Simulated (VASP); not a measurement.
Consider the following.

```xyz
3
Lattice="2.1981 -3.9243 0.0000 2.1981 3.9243 0.0000 0.0000 0.0000 5.9641" Properties=species:S:1:pos:R:3 pbc="T T T"
Te     0.5781     1.0321     3.9761
Te     3.2399     0.0000     0.0000
Te     0.6366    -1.0321     1.9880
```

Calculation: PBE GGA, VASP's PBE PAW potentials (set 64) (plane waves; VASP 6.6.1). Run with 400 eV cut-off, 5×5×4 Γ-centred mesh, Gaussian smearing of 0.050 eV, potentials Te.

Q: Predict the energy per atom (σ→0), pressure, largest force.

A: 
The energy per atom (σ→0) is -3.135 eV/atom. The pressure comes out as 1.31 GPa and the largest force is 0.283 eV/Å.

Only differences to runs with the same potentials and settings are physical.

The compound is Te in the trig structure. The cell was not relaxed at this level, atoms are displaced from their ideal sites.
